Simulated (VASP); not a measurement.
Input:

```xyz
6
Lattice="4.9904 0.0000 0.0000 -2.4952 4.3218 0.0000 0.0000 0.0000 4.1021" Properties=species:S:1:pos:R:3 pbc="T T T"
Fe     2.4952     0.0000     0.0000
Fe     1.2476     2.1609     0.0000
Fe    -1.2476     2.1609     0.0000
Ge     0.0000     0.0000     0.0000
Ge     0.0000     2.8812     2.0511
Ge     2.4952     1.4406     2.0511
```

Level of theory: r2SCAN meta-GGA, VASP's PBE PAW potentials (set 64) (plane waves; VASP). Settings: 400 eV cut-off, 7×7×7 Γ-centred mesh, first-order Methfessel-Paxton smearing of 0.10 eV, potentials Fe Ge_d.

The run starts ferromagnetic, with all Fe moments parallel. Hexagonal FeGe's known order is antiferromagnetic, with Fe layers alternating along c, which this one-layer cell can't hold.

**Question.** Predict the cell moment, energy per atom (σ→0), band gap (on the k-mesh) with the smallest direct gap where there is one.

**Answer.** 
- band gap (on the k-mesh): none (metal, semimetal or under 0.01 eV)
- cell moment: 6.73 μB
- energy per atom (σ→0): -14.119 eV/atom

**Question.** Give the moment on each site (PAW-sphere projection).

**Answer.** 
| site | moment (μB) |
|---|---|
| Fe1 | 2.38 |
| Fe2 | 2.38 |
| Fe3 | 2.38 |
| Ge4 | -0.11 |
| Ge5 | -0.08 |
| Ge6 | -0.08 |

Total energies compare only between runs with the same potentials, cut-off and functional.

The structure comes from a computed database's FeGe entry (P6/mmm); how it stands against other phases isn't given here. It was relaxed first. The start is the result of an earlier pass.
